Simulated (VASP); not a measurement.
Wanted: the native input for a VASP 6.6.1 run.

| Quantity | Value |
| --- | --- |
| Task | relaxation of the atoms |
| Functional | LDA |
| Potentials or basis | VASP PAW LDA potentials, release 64 (Sr_sv, O, Ti_sv, Pt) |
| Cutoff | 520 eV |
| k mesh | 9 × 9 × 1 |
| Occupations | methfessel-paxton, width 0.1 eV |
| Spin | no spin polarisation |
| Dipole correction | yes |
| Further INCAR settings | ALGO = Normal; EDIFF = 1e-06; IBRION = 2; EDIFFG = -0.02; NSW = 90 |

The structure of Sr3Ti2Pt8O7 (an interface model) lies in POSCAR:

```
Sr3Ti2Pt8O7
1.0
    3.8601100000      0.0000000000      0.0000000000
    0.0000000000      3.8601100000      0.0000000000
    0.0000000000      0.0000000000     28.8516774200
Sr O Ti Pt
3 7 2 8
Direct
    0.0000000000      0.0000000000      0.2079601800
    0.0000000000      0.0000000000      0.3417517100
    0.0000000000      0.0000000000      0.4755432300
    0.5000000000      0.5000000000      0.2079601800
    0.0000000000      0.5000000000      0.2748559400
    0.5000000000      0.0000000000      0.2748559400
    0.5000000000      0.5000000000      0.3417517100
    0.0000000000      0.5000000000      0.4086474700
    0.5000000000      0.0000000000      0.4086474700
    0.5000000000      0.5000000000      0.4755432300
    0.5000000000      0.5000000000      0.2748559400
    0.5000000000      0.5000000000      0.4086474700
    0.5000000000      0.5000000000      0.5881883300
    0.0000000000      0.0000000000      0.5881883300
    0.0000000000      0.5000000000      0.6561399800
    0.5000000000      0.0000000000      0.6561399800
    0.5000000000      0.5000000000      0.7240881800
    0.0000000000      0.0000000000      0.7240881800
    0.0000000000      0.5000000000      0.7920398200
    0.5000000000      1.0000000000      0.7920398200
```

The cell was built by a generator and needn't be a form met in nature.

One way to write it, as run:

INCAR

```
SYSTEM = Sr3Ti2Pt8O7
PREC = Accurate ; ENCUT = 520
EDIFF = 1E-6 ; ISMEAR = 1
SIGMA = 0.1 ; LREAL = .False.
LASPH = .True. ; NELM = 120
ALGO = Normal ; ISIF = 2
LWAVE = .False. ; LCHARG = .False.
LDIPOL = .True. ; IDIPOL = 3
DIPOL = 0.5 0.5 0.481 ; GGA = CA
IBRION = 2 ; NSW = 90
EDIFFG = -0.02 ; KPAR = 4
```

KPOINTS

```
regular mesh
0
Gamma
  9 9 1
  0 0 0
```

Potentials or basis: VASP PAW LDA potentials, release 64 (Sr_sv, O, Ti_sv, Pt).

The run is started by

```bash
$ cat potpaw_LDA.64/Sr_sv/POTCAR potpaw_LDA.64/O/POTCAR potpaw_LDA.64/Ti_sv/POTCAR potpaw_LDA.64/Pt/POTCAR > POTCAR
$ mpirun -np 4 vasp_std > vasp.out
```

It gave:

- Energy gained by relaxing: 47.3 meV/atom
- Ionic steps: 52
- Largest force after relaxing: 0.020 eV/Å
- Band gap on the k mesh: none (metal or under the smearing width)

Caveat: semilocal functionals often make such compounds metallic where correlation or magnetic order opens a gap, which also shifts bond lengths.

Run time: 2.2 h on 4 MPI ranks on Intel(R) Xeon(R) 6975P-C (Granite Rapids), with other jobs on the host, peak memory 0.79 GiB a rank.
